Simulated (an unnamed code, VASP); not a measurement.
# Cross-check of Al3GaAs4 between VASP and the unnamed code, part 2 of 2

One calculation is typed for both programs; each brings its own data sets. How far apart do they land? The cell is taken from a series of runs on this material, whose earlier steps may have relaxed, scaled, displaced or heated it; both programs get it as it stands.

VASP 6.6.1 and the unnamed code.

So far: Starting point; the unnamed code: relaxation of cell and atoms, r2SCAN.

## Step 3: VASP: relaxation of cell and atoms, r2SCAN

Level of this step: r2SCAN; plane waves and PAW (As, Ga_d, Al) (VASP).

The same cell, functional, mesh and smearing now go to VASP, with its own data sets.

Lines of VASP's logs that name or quote its potential files are left out.

INCAR

```
SYSTEM = Al3GaAs4
PREC = Accurate
ENCUT = 550
EDIFF = 1E-07
NELM = 120
ISMEAR = -1
SIGMA = 0.02
LREAL = .FALSE.
ALGO = Normal
METAGGA = R2SCAN
LASPH = .TRUE.
NBANDS = 58
LORBIT = 11
LWAVE = .FALSE.
LCHARG = .FALSE.
ISIF = 3
IBRION = 2
NSW = 80
EDIFFG = -0.005
GGA_COMPAT = .FALSE.
NELMIN = 4
EFERMI = MIDGAP
LMIXTAU = .TRUE.
KPAR = 4
```

POSCAR

```
Al3GaAs4
1.0
    0.0000000000      5.6582500000      5.6582500000
    5.6582500000      0.0000000000      5.6582500000
    5.6582500000      5.6582500000      0.0000000000
As Ga Al
8 2 6
Direct
    0.3750000000      0.3750000000      0.3750000000
    0.3750000000      0.3750000000      0.8750000000
    0.3750000000      0.8750000000      0.3750000000
    0.3750000000      0.8750000000      0.8750000000
    0.8750000000      0.3750000000      0.3750000000
    0.8750000000      0.3750000000      0.8750000000
    0.8750000000      0.8750000000      0.3750000000
    0.8750000000      0.8750000000      0.8750000000
    0.5000000000      0.5000000000      0.0000000000
    0.5000000000      0.5000000000      0.5000000000
    0.0000000000      0.0000000000      0.0000000000
    0.0000000000      0.0000000000      0.5000000000
    0.0000000000      0.5000000000      0.0000000000
    0.0000000000      0.5000000000      0.5000000000
    0.5000000000      0.0000000000      0.0000000000
    0.5000000000      0.0000000000      0.5000000000
```

KPOINTS

```
Automatic mesh
0
Gamma
4 4 4
0 0 0
```

The projector-augmented-wave data sets are As, Ga_d and Al (PBE family, release 64).

Command:

```bash
> mpirun -np 4 vasp_std
```

Numbers of over 12 decimals in the logs are rounded to 6 here.

The program printed:

```text
[banner, memory and clock lines left out]
running    4 mpi-ranks, on    1 nodes
 distrk:  each k-point on    1 cores,    4 groups
 distr:  one band on    1 cores,    1 groups

 POSCAR found type information on POSCAR AsGaAl
 POSCAR found :  3 types and      16 ions
|                                                                             |
|               ----> ADVICE to this user running VASP <----                  |
|                                                                             |
|     You enforced a specific xc type in the INCAR file but a different       |
|     [... a line on the potential file left out ...]
|     I HOPE YOU KNOW WHAT YOU ARE DOING!                                     |
|                                                                             |

 LDA part: xc-table for (None), standard interpolation
 POSCAR, INCAR and KPOINTS ok, starting setup
 FFT: planning ... GRIDC
 FFT: planning ... GRID_SOFT
 FFT: planning ... GRID
 WAVECAR not read
 entering main loop
       N       E                     dE             d eps       ncg     rms          rms(c)
DAV:   1     0.446691267969E+03    0.44669E+03   -0.34460E+04  2096   0.151E+03
DAV:   2    -0.105901083820E+03   -0.55259E+03   -0.51650E+03  2424   0.332E+02
DAV:   3    -0.196067502832E+03   -0.90166E+02   -0.86735E+02  2382   0.130E+02
DAV:   4    -0.201639795475E+03   -0.55723E+01   -0.55100E+01  2716   0.320E+01
DAV:   5    -0.201812815962E+03   -0.17302E+00   -0.17254E+00  2750   0.559E+00    0.118E+01
DAV:   6    -0.194422054944E+03    0.73908E+01   -0.48684E+00  2852   0.135E+01    0.662E+00
DAV:   7    -0.187862523551E+03    0.65595E+01   -0.18764E+00  2394   0.604E+00    0.289E+00
DAV:   8    -0.190849372635E+03   -0.29868E+01   -0.26795E+00  2360   0.622E+00    0.105E+00
DAV:   9    -0.189745227682E+03    0.11041E+01   -0.36783E-01  2398   0.351E+00    0.800E-01
DAV:  10    -0.190010632525E+03   -0.26540E+00   -0.96874E-02  2392   0.154E+00    0.542E-01
DAV:  11    -0.190212259020E+03   -0.20163E+00   -0.22279E-01  2286   0.226E+00    0.208E-01
DAV:  12    -0.190224407590E+03   -0.12149E-01   -0.27188E-02  2496   0.897E-01    0.218E-01
DAV:  13    -0.190226046438E+03   -0.16388E-02   -0.78791E-04  2686   0.138E-01    0.193E-01
DAV:  14    -0.190230379499E+03   -0.43331E-02   -0.32263E-03  2398   0.247E-01    0.715E-02
[...]
DAV:  19    -0.190230632040E+03   -0.50906E-04   -0.32466E-05  2322   0.341E-02    0.245E-03
DAV:  20    -0.190230630138E+03    0.19028E-05   -0.23131E-06  2644   0.940E-03    0.277E-03
DAV:  21    -0.190230632726E+03   -0.25881E-05   -0.73923E-07  2230   0.403E-03    0.467E-03
DAV:  22    -0.190230631792E+03    0.93359E-06   -0.28429E-06  2420   0.805E-03    0.591E-03
DAV:  23    -0.190230632393E+03   -0.60060E-06   -0.56746E-07  2318   0.346E-03    0.141E-03
DAV:  24    -0.190230632635E+03   -0.24236E-06   -0.67582E-08  1486   0.143E-03    0.626E-04
DAV:  25    -0.190230632817E+03   -0.18176E-06   -0.33623E-08  1314   0.132E-03    0.404E-04
DAV:  26    -0.190230632837E+03   -0.19847E-07   -0.17841E-08  1318   0.865E-04
   1 F= -.19023063E+03 E0= -.19023063E+03  d E =-.190231E+03
[... from here on, the cycles between the ionic steps are left out ...]
   2 F= -.19023637E+03 E0= -.19023637E+03  d E =-.573756E-02
   3 F= -.19023856E+03 E0= -.19023856E+03  d E =-.792360E-02
   4 F= -.19023855E+03 E0= -.19023855E+03  d E =-.791874E-02
   5 F= -.19023909E+03 E0= -.19023909E+03  d E =-.538542E-03
   6 F= -.19023922E+03 E0= -.19023922E+03  d E =-.669765E-03
   7 F= -.19023922E+03 E0= -.19023922E+03  d E =-.669420E-03
 curvature:  -0.86 expect dE=-0.413E-05 dE for cont linesearch -0.169E-06
 ZBRENT: accuracy reached
 trial: gam=-0.00859 g(F)=  0.411E-05 g(S)=  0.683E-06 ort = 0.127E-04 (trialstep = 0.108E+01)
 search vector abs. value=  0.463E-05
 bond charge predicted
       N       E                     dE             d eps       ncg     rms          rms(c)
DAV:   1    -0.190239223952E+03   -0.29670E-05   -0.15466E-04  2260   0.456E-02    0.572E-03
DAV:   2    -0.190239224214E+03   -0.26205E-06   -0.97007E-06  2746   0.130E-02    0.316E-03
DAV:   3    -0.190239223787E+03    0.42661E-06   -0.51229E-07  2572   0.339E-03    0.159E-03
DAV:   4    -0.190239223703E+03    0.84585E-07   -0.13128E-07  1468   0.166E-03
   8 F= -.19023922E+03 E0= -.19023922E+03  d E =-.270795E-05
 trial-energy change:   -0.000003  1 .order   -0.000003   -0.000005   -0.000002
 step:   1.6786(harm=  1.6786)  dis= 0.00044  next Energy=  -190.239225 (dE=-0.393E-05)
 reached required accuracy - stopping structural energy minimisation
```

From OUTCAR (step 3):

```text
ion  position               nearest neighbor table
   1  0.375  0.375  0.375-   9 2.45  10 2.45  14 2.45  16 2.45
   2  0.375  0.375  0.875-   9 2.45  10 2.45  13 2.45  15 2.45
   3  0.375  0.875  0.375-  10 2.45  12 2.45  15 2.45  16 2.45
   4  0.375  0.875  0.875-   9 2.45  11 2.45  15 2.45  16 2.45
   5  0.875  0.375  0.375-  10 2.45  12 2.45  13 2.45  14 2.45
   6  0.875  0.375  0.875-   9 2.45  11 2.45  13 2.45  14 2.45
   7  0.875  0.875  0.375-  11 2.45  12 2.45  14 2.45  16 2.45
   8  0.875  0.875  0.875-  11 2.45  12 2.45  13 2.45  15 2.45
   9  0.500  0.500  0.000-   1 2.45   2 2.45   4 2.45   6 2.45
  10  0.500  0.500  0.500-   1 2.45   2 2.45   3 2.45   5 2.45
  11  0.000  0.000  0.000-   4 2.45   6 2.45   7 2.45   8 2.45
  12  0.000  0.000  0.500-   3 2.45   5 2.45   7 2.45   8 2.45
  13  0.000  0.500  0.000-   2 2.45   5 2.45   6 2.45   8 2.45
  14  0.000  0.500  0.500-   1 2.45   5 2.45   6 2.45   7 2.45
  15  0.500  0.000  0.000-   2 2.45   3 2.45   4 2.45   8 2.45
  16  0.500  0.000  0.500-   1 2.45   3 2.45   4 2.45   7 2.45

  LATTYP: Found a face centered cubic cell.
 ALAT       =    11.3165000000

 Subroutine GETGRP returns: Found  4 space group operations
 (whereof  4 operations were pure point group operations)

The static configuration has the point symmetry C_2v.

 Found     18 irreducible k-points:

   k-points           NKPTS =     18   k-points in BZ     NKDIM =     18   number of bands    NBANDS=     58

   dimension x,y,z NGX =    64 NGY =   64 NGZ =   64
   dimension x,y,z NGXF=   128 NGYF=  128 NGZF=  128

   ENCUT  =  550.0 eV  40.42 Ry    6.36 a.u.  15.30 15.30 15.30*2*pi/ulx,y,z

   NELECT =      84.0000    total number of electrons

 k-points in reciprocal lattice and weights: Automatic mesh
   0.00000000  0.00000000  0.00000000       0.016
   0.25000000  0.00000000  0.00000000       0.062
   0.00000000  0.00000000  0.25000000       0.062
   0.50000000  0.00000000  0.00000000       0.031
   0.00000000  0.00000000  0.50000000       0.031
   0.25000000  0.25000000  0.00000000       0.031
   0.00000000  0.25000000  0.25000000       0.062
   0.50000000  0.25000000  0.00000000       0.062
   0.00000000  0.50000000  0.25000000       0.125
[...]
-0.25000000  0.50000000  0.25000000       0.062
   0.25000000 -0.25000000  0.50000000       0.031

 average (electrostatic) potential at core
       1 -54.4392       2 -54.4392       3 -54.3489       4 -54.3489       5 -54.3489
       6 -54.3489       7 -54.2632       8 -54.2632       9 -71.0192      10 -71.0192
      11 -79.4100      12 -79.4100      13 -79.3882      14 -79.3882      15 -79.3882
      16 -79.3882

 E-fermi :   4.3746

 k-point     1 :       0.0000    0.0000    0.0000
  band No.  band energies     occupation
    ...
     38       2.6910      2.00000
     39       2.6952      2.00000
     40       3.5826      2.00000
     41       3.5900      2.00000
     42       3.5983      2.00000
     43       5.1508      0.00000
     44       5.2793      0.00000
     45       5.3798      0.00000
     46       5.3902      0.00000
     47       5.4109      0.00000
    ...

 k-point     2 :       0.2500    0.0000    0.0000
  band No.  band energies     occupation
    ...
     38       2.4063      2.00000
     39       2.7596      2.00000
     40       2.7602      2.00000
     41       3.4129      2.00000
     42       3.4196      2.00000
     43       5.6585      0.00000
     44       5.6691      0.00000
     45       5.8434      0.00000
     46       5.9146      0.00000
     47       6.3839      0.00000
    ...

 k-point     3 :       0.0000    0.0000    0.2500
  band No.  band energies     occupation
    ...
     38       2.3978      2.00000
     39       2.7698      2.00000
     40       2.7712      2.00000
     41       3.4091      2.00000
     42       3.4105      2.00000
     43       5.5811      0.00000
     44       5.7051      0.00000
     45       5.8536      0.00000
     46       5.9740      0.00000
     47       6.2428      0.00000
    ...

  Total        0.0008780      0.0008780     -0.0084521      0.0030045      0.0000000      0.0000000
  in kB        0.0038469      0.0038469     -0.0370337      0.0131648      0.0000000      0.0000000
  external PRESSURE =      -0.0097799 kB  Pullay stress =       0.0000000 kB

  energy-cutoff  :      550.00
  volume of cell :      365.66
      direct lattice vectors                 reciprocal lattice vectors
     0.000157259  5.676127253  5.674687926    -0.088090670  0.088090670  0.088110572
     5.676127253  0.000157259  5.674687926     0.088090670 -0.088090670  0.088110572
     5.676284512  5.676284512  0.000000000     0.088085789  0.088085789 -0.088110572

 POSITION                                       TOTAL-FORCE (eV/Angst)
 -----------------------------------------------------------------------------------
      4.25721      4.25721      4.25061        -0.000000     -0.000000     -0.000877
      7.09536      7.09536      4.25061        -0.000000     -0.000000     -0.000877
      7.09848      4.25409      7.09640         0.000305     -0.000305     -0.000044
      9.93663      7.09223      7.09640         0.000305     -0.000305     -0.000044
      4.25409      7.09848      7.09640        -0.000305      0.000305     -0.000044
      7.09223      9.93663      7.09640        -0.000305      0.000305     -0.000044
      7.09536      7.09536      9.93106        -0.000000     -0.000000      0.002112
      9.93350      9.93350      9.93106        -0.000000     -0.000000      0.002112
      8.51443      8.51443      5.67662        -0.000000     -0.000000     -0.000279
      5.67628      5.67628      5.67662        -0.000000     -0.000000     -0.000279
      5.67628      5.67628     11.34647        -0.000000     -0.000000      0.000037
      8.51443      8.51443     11.34647        -0.000000     -0.000000      0.000037
      2.84138      5.67304      8.51200         0.000688     -0.000688     -0.000452
      5.67953      8.51118      8.51200         0.000688     -0.000688     -0.000452
      5.67304      2.84138      8.51200        -0.000688      0.000688     -0.000452
      8.51118      5.67953      8.51200        -0.000688      0.000688     -0.000452
 -----------------------------------------------------------------------------------
    total drift:                               -0.000000     -0.000000      0.002758

  FREE ENERGIE OF THE ION-ELECTRON SYSTEM (eV)
  ---------------------------------------------------
  free  energy   TOTEN  =      -190.2392237025 eV

  energy  without entropy=     -190.2392237025  energy(sigma->0) =     -190.23922370

 reached required accuracy - stopping structural energy minimisation

 total charge
# of ion       s       p       d       tot
------------------------------------------
    1        1.196   1.680   0.028   2.904
    2        1.196   1.680   0.028   2.904
    3        1.192   1.706   0.027   2.925
    4        1.192   1.706   0.027   2.925
    5        1.192   1.706   0.027   2.925
    6        1.192   1.706   0.027   2.925
    7        1.188   1.733   0.025   2.946
    8        1.188   1.733   0.025   2.946
    9        0.842   0.772   9.998  11.611
   10        0.842   0.772   9.998  11.611
   11        0.399   0.377   0.000   0.776
   12        0.399   0.377   0.000   0.776
   13        0.400   0.378   0.000   0.777
   14        0.400   0.378   0.000   0.777
   15        0.400   0.378   0.000   0.777
   16        0.400   0.378   0.000   0.777
--------------------------------------------------
tot         13.616  17.459  20.208  51.283

[... 3 further parts left out ...]
```

The run keeps the 4 symmetry operations of its start, so it cannot find a distortion of lower symmetry.

## Step 4: Comparison

Known differences besides the potentials themselves: VASP keeps PBE cores, the unnamed code makes them for the functional; the data sets hold 164 valence electrons in the unnamed code (on its PAW soft_1 files) and 84 in VASP; the cutoff is 600 eV in the unnamed code and 550 eV in VASP; the unnamed code adds a Pulay correction to the stress that steers its cell, VASP none. Total energies have different zeros and are not compared.

Compared:

```tsv
quantity	unnamed code	VASP	difference
volume (Å³)	365.46	365.66	-0.05 %
edge a after relaxation, in the typed setting (Å)	8.025	8.026	-0.02 %
edge c after relaxation, in the typed setting (Å)	8.026	8.027	-0.01 %
```

## Step 5: Summary of results

| Property | Result |
| --- | --- |
| difference in volume (relaxation of cell and atoms, r2SCAN) | -0.054 % |

In words: The difference in volume is -0.054 % (relaxation of cell and atoms, r2SCAN), within the 1.2 % picked in this series as the mark of a large difference, as far as the stopping tolerances let one tell. The data sets hold unlike numbers of valence electrons (164 in the unnamed code and 84 in VASP), so part of the differences may come from the potentials. How closely two codes agree says nothing of how well the functional describes the real material.

[Lines on the potential files, build, host, timing and source positions are cut from VASP's logs without a mark.]

[Logs are printed without paths, hosts, clocks, repeated set-up lines and the standing remarks that a program may print on its own settings, such as how far it seeks lower states.]

[Hosts, paths, dates, database ids (printed as entryN), source tags and the programs' standing remarks are cut or masked in the printed files.]

[VASP runs that did not converge can be left out without a line of their own.]
